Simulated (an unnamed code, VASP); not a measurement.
## V (V(111)): VASP beside the unnamed code

One calculation is typed for both programs; each brings its own data sets and cutoff. How far apart do they land? Other levels of theory on this material are compared in a session of their own.

Method: plane waves, with VASP 6.6.1 beside it; single point at PBEsol, in the unnamed code.

In doubt: warnings of the run leave room for a lower electronic state, so energies may not be the lowest and differences between runs may mislead.

## (1) Starting point

The cell holds 11 atoms: 11 V. Cell: a = 4.271 Å, b = 4.271 Å, c = 26.718 Å, α = 90.0°, β = 90.0°, γ = 60.0°. Vacuum lies along c.

Coordinates:

```xyz
11
Lattice="4.2709 0.0000 0.0000 2.1355 3.6987 0.0000 0.0000 0.0000 26.7180" Properties=species:S:1:pos:R:3
V     4.2709    2.4658    9.0000
V     0.0000    0.0000    9.8718
V     2.1355    1.2329   10.7436
V     4.2709    2.4658   11.6154
V     0.0000    0.0000   12.4872
V     2.1355    1.2329   13.3590
V     4.2709    2.4658   14.2308
V     0.0000    0.0000   15.1026
V     2.1355    1.2329   15.9744
V     4.2709    2.4658   16.8462
V     0.0000    0.0000   17.7180
```

## (2) VASP: single point, PBEsol

A single point gives forces, pressure and levels at one fixed geometry, so differences don't come from the geometry; what else differs is listed under the comparison.

Lines of VASP's logs that name or quote its potential files are left out.

The input, INCAR:

```
SYSTEM = V
PREC = Normal
ENCUT = 350
EDIFF = 1E-06
NELM = 120
ISMEAR = 1
SIGMA = 0.1
LREAL = .FALSE.
ALGO = Normal
GGA = PS
NBANDS = 44
ISPIN = 2
MAGMOM = 2 2 2 2 2 2 2 2 2 2 2
LMAXMIX = 4
LORBIT = 11
LWAVE = .FALSE.
LCHARG = .FALSE.
KPAR = 4
IDIPOL = 3
LDIPOL = .TRUE.
DIPOL = 0.5 0.5 0.5
LVHAR = .TRUE.
LVACPOTAV = .TRUE.
```

The input, POSCAR:

```
V
1.0
    4.2709249584      0.0000000000      0.0000000000
    2.1354624792      3.6987295116      0.0000000000
    0.0000000000      0.0000000000     26.7179890648
V
11
Direct
    0.6666666667      0.6666666667      0.3368516986
    0.0000000000      0.0000000000      0.3694813589
    0.3333333333      0.3333333333      0.4021110192
    0.6666666667      0.6666666667      0.4347406794
    0.0000000000      0.0000000000      0.4673703397
    0.3333333333      0.3333333333      0.5000000000
    0.6666666667      0.6666666667      0.5326296603
    0.0000000000      0.0000000000      0.5652593206
    0.3333333333      0.3333333333      0.5978889808
    0.6666666667      0.6666666667      0.6305186411
    0.0000000000      0.0000000000      0.6631483014
```

The input, KPOINTS:

```
Automatic mesh
0
Gamma
9 9 1
0 0 0
```

The projector-augmented-wave data sets are V (PBE family, release 64).

Run with:

```sh
> mpirun -np 4 vasp_std
```

Numbers of over 12 decimals in the logs are rounded to 6 here.

Output:

```text
[banner, memory and clock lines left out]
running    4 mpi-ranks, on    1 nodes
 distrk:  each k-point on    1 cores,    4 groups
 distr:  one band on    1 cores,    1 groups

 POSCAR found type information on POSCAR V
 POSCAR found :  1 types and      11 ions
|                                                                             |
|               ----> ADVICE to this user running VASP <----                  |
|                                                                             |
|     You enforced a specific xc type in the INCAR file but a different       |
|     [... a line on the potential file left out ...]
|     I HOPE YOU KNOW WHAT YOU ARE DOING!                                     |
|                                                                             |

 LDA part: xc-table for (Slater+PW92), standard interpolation
 POSCAR, INCAR and KPOINTS ok, starting setup
 FFT: planning ... GRIDC
 FFT: planning ... GRID_SOFT
 FFT: planning ... GRID
 WAVECAR not read
 entering main loop
       N       E                     dE             d eps       ncg     rms          rms(c)
DAV:   1     0.364902653571E+03    0.36490E+03   -0.14433E+04  2112   0.833E+02
DAV:   2    -0.585931220351E+02   -0.42350E+03   -0.39447E+03  2112   0.246E+02
DAV:   3    -0.112652546992E+03   -0.54059E+02   -0.49572E+02  3288   0.107E+02
DAV:   4    -0.117021955640E+03   -0.43694E+01   -0.41831E+01  3328   0.417E+01
DAV:   5    -0.117188550568E+03   -0.16659E+00   -0.16340E+00  3496   0.692E+00    0.410E+01
DAV:   6    -0.205275240525E+03   -0.88087E+02   -0.88869E+02  4224   0.148E+02    0.128E+02
DAV:   7    -0.947034494362E+02    0.11057E+03   -0.28478E+02  3608   0.122E+02    0.408E+01
DAV:   8    -0.114338435891E+03   -0.19635E+02   -0.47051E+02  4192   0.194E+02    0.355E+01
DAV:   9    -0.101431072899E+03    0.12907E+02   -0.12917E+02  3960   0.102E+02    0.322E+01
DAV:  10    -0.912412425489E+02    0.10190E+02   -0.42313E+01  3624   0.580E+01    0.184E+01
DAV:  11    -0.898104195281E+02    0.14308E+01   -0.73592E+00  3600   0.218E+01    0.140E+01
DAV:  12    -0.894719702490E+02    0.33845E+00   -0.26518E+00  3704   0.141E+01    0.131E+01
DAV:  13    -0.897284362944E+02   -0.25647E+00   -0.19798E+00  3576   0.109E+01    0.105E+01
DAV:  14    -0.911547734924E+02   -0.14263E+01   -0.60471E+00  3696   0.186E+01    0.107E+01
[...]
DAV:  48    -0.988488410541E+02   -0.47209E-04   -0.75353E-06  2412   0.105E-02    0.463E-03
DAV:  49    -0.988488579405E+02   -0.16886E-04   -0.33825E-06  2184   0.551E-03    0.328E-03
DAV:  50    -0.988488689961E+02   -0.11056E-04   -0.18630E-06  2064   0.422E-03    0.294E-03
DAV:  51    -0.988488633806E+02    0.56155E-05   -0.10904E-06  1840   0.629E-03    0.294E-03
DAV:  52    -0.988488772049E+02   -0.13824E-04   -0.13577E-06  1812   0.608E-03    0.197E-03
DAV:  53    -0.988488785489E+02   -0.13440E-05   -0.64411E-07  1760   0.439E-03    0.150E-03
DAV:  54    -0.988488802838E+02   -0.17349E-05   -0.32997E-07  1560   0.258E-03    0.111E-03
DAV:  55    -0.988488811146E+02   -0.83075E-06   -0.26328E-07  1500   0.164E-03
|                                                                             |
|           W    W    AA    RRRRR   N    N  II  N    N   GGGG   !!!           |
|           W    W   A  A   R    R  NN   N  II  NN   N  G    G  !!!           |
|           W    W  A    A  R    R  N N  N  II  N N  N  G       !!!           |
|           W WW W  AAAAAA  RRRRR   N  N N  II  N  N N  G  GGG   !            |
|           WW  WW  A    A  R   R   N   NN  II  N   NN  G    G                |
|           W    W  A    A  R    R  N    N  II  N    N   GGGG   !!!           |
|                                                                             |
|     Did not find any points to average over, which means that no vacuum     |
|     field-free region was found. Please increase the size of  your cell     |
|     in the dimension of the dipole correction to obtain accurate            |
|     workfunction values.                                                    |
|                                                                             |

   1 F= -.98848881E+02 E0= -.98849190E+02  d E =0.927064E-03  mag=     4.2097
```

Parts of OUTCAR (step 2):

```text
ion  position               nearest neighbor table
   1  0.667  0.667  0.337-   4 2.62   2 2.62   2 2.62   2 2.62   3 3.02   3 3.02   3 3.02
   2  0.000  0.000  0.369-   5 2.62   3 2.62   1 2.62   3 2.62   1 2.62   3 2.62   1 2.62   4 3.02
                             4 3.02   4 3.02
   3  0.333  0.333  0.402-   4 2.62   4 2.62   6 2.62   4 2.62   2 2.62   2 2.62   2 2.62   5 3.02
                             5 3.02   5 3.02   1 3.02   1 3.02   1 3.02
   4  0.667  0.667  0.435-   3 2.62   3 2.62   1 2.62   3 2.62   5 2.62   5 2.62   5 2.62   7 2.62
                             2 3.02   2 3.02   2 3.02   6 3.02   6 3.02   6 3.02
   5  0.000  0.000  0.467-   2 2.62   4 2.62   6 2.62   4 2.62   6 2.62   4 2.62   6 2.62   8 2.62
                             3 3.02   3 3.02   3 3.02   7 3.02   7 3.02   7 3.02
   6  0.333  0.333  0.500-   3 2.62   9 2.62   7 2.62   5 2.62   7 2.62   5 2.62   5 2.62   7 2.62
                             4 3.02   4 3.02   8 3.02   8 3.02   8 3.02   4 3.02
   7  0.667  0.667  0.533-  10 2.62   6 2.62   8 2.62   6 2.62   8 2.62   8 2.62   6 2.62   4 2.62
                             9 3.02   9 3.02   9 3.02   5 3.02   5 3.02   5 3.02
   8  0.000  0.000  0.565-   9 2.62  11 2.62   9 2.62   9 2.62   7 2.62   7 2.62   7 2.62   5 2.62
                            10 3.02  10 3.02  10 3.02   6 3.02   6 3.02   6 3.02
   9  0.333  0.333  0.598-   8 2.62   6 2.62   8 2.62   8 2.62  10 2.62  10 2.62  10 2.62   7 3.02
                             7 3.02   7 3.02  11 3.02  11 3.02  11 3.02
  10  0.667  0.667  0.631-   7 2.62   9 2.62   9 2.62  11 2.62  11 2.62  11 2.62   9 2.62   8 3.02
                             8 3.02   8 3.02
  11  0.000  0.000  0.663-   8 2.62  10 2.62  10 2.62  10 2.62   9 3.02   9 3.02   9 3.02

  LATTYP: Found a hexagonal cell.
 ALAT       =     4.2709249584
 C/A-ratio  =     6.2557851812

 Subroutine GETGRP returns: Found 12 space group operations
 (whereof  6 operations were pure point group operations)

The static configuration has the point symmetry C_3v.
 The point group associated with its full space group is D_3d.

 Found     12 irreducible k-points:

   k-points           NKPTS =     12   k-points in BZ     NKDIM =     12   number of bands    NBANDS=     44

   dimension x,y,z NGX =    20 NGY =   20 NGZ =  126
   dimension x,y,z NGXF=    40 NGYF=   40 NGZF=  252

   ENCUT  =  350.0 eV  25.72 Ry    5.07 a.u.   6.51  6.51 40.76*2*pi/ulx,y,z

   NELECT =      55.0000    total number of electrons

 k-points in reciprocal lattice and weights: Automatic mesh
   0.00000000  0.00000000  0.00000000       0.012
   0.11111111 -0.00000000  0.00000000       0.074
   0.22222222 -0.00000000  0.00000000       0.074
   0.33333333  0.00000000  0.00000000       0.074
   0.44444444 -0.00000000  0.00000000       0.074
   0.22222222  0.11111111  0.00000000       0.074
   0.33333333  0.11111111  0.00000000       0.148
   0.44444444  0.11111111  0.00000000       0.148
  -0.44444444  0.11111111  0.00000000       0.074
   0.44444444  0.22222222  0.00000000       0.074
  -0.44444444  0.22222222  0.00000000       0.148
  -0.33333333  0.33333333  0.00000000       0.025

 dipolmoment           0.000000      0.000000     -0.000000 electrons x Angstroem

 average (electrostatic) potential at core
       1 -45.6519       2 -45.4865       3 -45.5113       4 -45.4556       5 -45.3646
       6 -45.4142       7 -45.3646       8 -45.4556       9 -45.5113      10 -45.4865
      11 -45.6519

 E-fermi :  -0.2072

 spin component 1
 k-point     1 :       0.0000    0.0000    0.0000
  band No.  band energies     occupation
    ...
     27      -0.6847      1.00000
     28      -0.4394      1.00248
     29      -0.4394      1.00248
     30      -0.3899      1.01341
     31      -0.3792      1.01768
     32      -0.0255     -0.01378
     33      -0.0255     -0.01378
     34       0.6279     -0.00000
     35       0.8036     -0.00000
     36       0.8036     -0.00000
    ...

 k-point     2 :       0.1111   -0.0000    0.0000
  band No.  band energies     occupation
    ...
     27      -0.5665      1.00000
     28      -0.4393      1.00248
     29      -0.4274      1.00394
     30      -0.3472      1.03176
     31      -0.2854      0.98513
     32      -0.0364     -0.01819
     33       0.1068     -0.00004
     34       0.6298     -0.00000
     35       0.7896     -0.00000
     36       0.8048     -0.00000
    ...

 k-point     3 :       0.2222   -0.0000    0.0000
  band No.  band energies     occupation
    ...
     25      -0.6257      1.00000
     26      -0.5402      1.00001
     27      -0.4872      1.00027
     28      -0.4138      1.00642
     29      -0.3320      1.03538
     30      -0.2029      0.46341
     31      -0.0903     -0.03495
     32      -0.0520     -0.02526
     33       0.4074     -0.00000
     34       0.6594     -0.00000
    ...

 k-point     4 :       0.3333    0.0000    0.0000
  band No.  band energies     occupation
    ...
     25      -0.6697      1.00000
     26      -0.5379      1.00002
     27      -0.3768      1.01872
     28      -0.3230      1.03471
     29      -0.3087      1.02659
     30      -0.0464     -0.02268
     31       0.0078     -0.00478
     32       0.1272     -0.00001
     33       0.2940     -0.00000
     34       0.6687     -0.00000
    ...

 k-point     5 :       0.4444   -0.0000    0.0000
  band No.  band energies     occupation
    ...
     25      -0.8284      1.00000
     26      -0.5965      1.00000
     27      -0.5847      1.00000
     28      -0.4556      1.00125
     29      -0.3554      1.02843
     30      -0.1592      0.14120
     31      -0.0057     -0.00761
     32       0.1693     -0.00000
     33       0.2094     -0.00000
     34       0.3896     -0.00000
    ...

 k-point     6 :       0.2222    0.1111    0.0000
  band No.  band energies     occupation
    ...
     27      -0.4558      1.00123
     28      -0.4391      1.00251
     29      -0.3423      1.03340
     30      -0.2213      0.61765
     31      -0.2094      0.51829
     32      -0.0399     -0.01974
     33       0.3380     -0.00000
     34       0.6477     -0.00000
     35       0.7213     -0.00000
     36       0.8144     -0.00000
    ...

  Total      -16.8766143    -16.8766143    -15.8614406      0.0000000      0.0000000      0.0000000
  in kB      -64.0645274    -64.0645274    -60.2108737      0.0000000      0.0000000      0.0000000
  external PRESSURE =     -62.7799762 kB  Pullay stress =       0.0000000 kB

  energy-cutoff  :      350.00
  volume of cell :      422.06
      direct lattice vectors                 reciprocal lattice vectors
     4.270924958  0.000000000  0.000000000     0.234141318 -0.135181553  0.000000000
     2.135462479  3.698729512  0.000000000     0.000000000  0.270363106  0.000000000
     0.000000000  0.000000000 26.717989065     0.000000000  0.000000000  0.037427967

 POSITION                                       TOTAL-FORCE (eV/Angst)
 -----------------------------------------------------------------------------------
      4.27092      2.46582      9.00000        -0.000000      0.000000      1.318644
      0.00000      0.00000      9.87180         0.000000     -0.000000      1.104544
      2.13546      1.23291     10.74360        -0.000000      0.000000     -0.295416
      4.27092      2.46582     11.61540         0.000000     -0.000000     -0.394438
      0.00000      0.00000     12.48720         0.000000      0.000000     -0.240796
      2.13546      1.23291     13.35899         0.000000      0.000000     -0.000000
      4.27092      2.46582     14.23079        -0.000000      0.000000      0.240796
      0.00000      0.00000     15.10259        -0.000000      0.000000      0.394438
      2.13546      1.23291     15.97439         0.000000     -0.000000      0.295416
      4.27092      2.46582     16.84619        -0.000000      0.000000     -1.104544
      0.00000      0.00000     17.71799         0.000000     -0.000000     -1.318644
 -----------------------------------------------------------------------------------
    total drift:                               -0.000001     -0.000001     -0.000032

  FREE ENERGIE OF THE ION-ELECTRON SYSTEM (eV)
  ---------------------------------------------------
  free  energy   TOTEN  =       -98.8488811146 eV

  energy  without entropy=      -98.8498081783  energy(sigma->0) =      -98.84919014

 vacuum level on the upper side and lower side of the slab         3.598         3.598

 total charge
# of ion       s       p       d       tot
------------------------------------------
    1        0.496   0.297   3.378   4.171
    2        0.561   0.477   3.515   4.553
    3        0.548   0.598   3.452   4.598
    4        0.560   0.656   3.479   4.695
    5        0.564   0.655   3.487   4.707
    6        0.566   0.662   3.471   4.700
    7        0.564   0.655   3.487   4.707
    8        0.560   0.656   3.479   4.695
    9        0.548   0.598   3.452   4.598
   10        0.561   0.477   3.515   4.553
   11        0.496   0.297   3.378   4.171
--------------------------------------------------
tot          6.023   6.029  38.093  50.146

 magnetization (x)
# of ion       s       p       d       tot
------------------------------------------
    1        0.043   0.046   2.033   2.122
    2        0.008   0.051   0.059   0.118
    3       -0.020  -0.041  -0.558  -0.619
    4        0.003   0.013   0.207   0.223
    5        0.005   0.011   0.062   0.077
    6       -0.002  -0.004  -0.031  -0.037
    7        0.005   0.011   0.062   0.077
    8        0.003   0.013   0.207   0.223
    9       -0.020  -0.041  -0.558  -0.619
   10        0.008   0.051   0.059   0.118
   11        0.043   0.046   2.033   2.122
--------------------------------------------------
tot          0.075   0.155   3.574   3.804

[... 6 further parts left out ...]
```

(Part 1 of 2 ends here.)

[Lines on the potential files, build, host, timing and source positions are cut from VASP's logs without a mark.]

[Logs are printed without paths, hosts, clocks, repeated set-up lines and the standing remarks that a program may print on its own settings, such as how far it seeks lower states.]

[Hosts, paths, dates, database ids (printed as entryN), source tags and the programs' standing remarks are cut or masked in the printed files.]
